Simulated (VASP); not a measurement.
Method: PBEsol GGA, VASP's PBE PAW potentials (set 64) (plane waves; VASP). For the alloy's cell: Numerical set-up: 400 eV cut-off, 7×7×2 Γ-centred mesh, tetrahedra with Blöchl corrections, potentials Zn Cd S.

```tsv
end member	E (eV/atom)	V (Å³/atom)	gap (eV)
CdS (wurtzite)	-3.4073	24.71	1.10
ZnS (wurtzite)	-3.7909	19.22	2.17
```

An ordered cell with a fraction 0.25 of the second end member relaxes to

```
Cd3ZnS4
1.0
    2.01347    -3.48742     0.00000
    2.01347     3.48742     0.00000
    0.00000     0.00000    13.26820
Zn Cd S
1 3 4
Cartesian
  2.01347  -1.16248   3.31402
  2.01347   1.16248   0.14204
  2.01347  -1.16248   9.97483
  2.01347   1.16248   6.54317
  2.01347  -1.16248   5.63159
  2.01347   1.16248   2.66360
  2.01347  -1.16248  12.48514
  2.01347   1.16248   9.05441
```

**Question.** Estimate the mixing energy, the deviation from a linear volume and the gap.

**Answer.** Its energy is -3.4786 eV/atom, so the mixing energy is 25 meV/atom. The volume of 23.29 Å³/atom lies -0.2 % from the linear mean. The gap is 1.17 eV against a linear mean of 1.37 eV, a bowing parameter of 1.0 eV for this ordering.
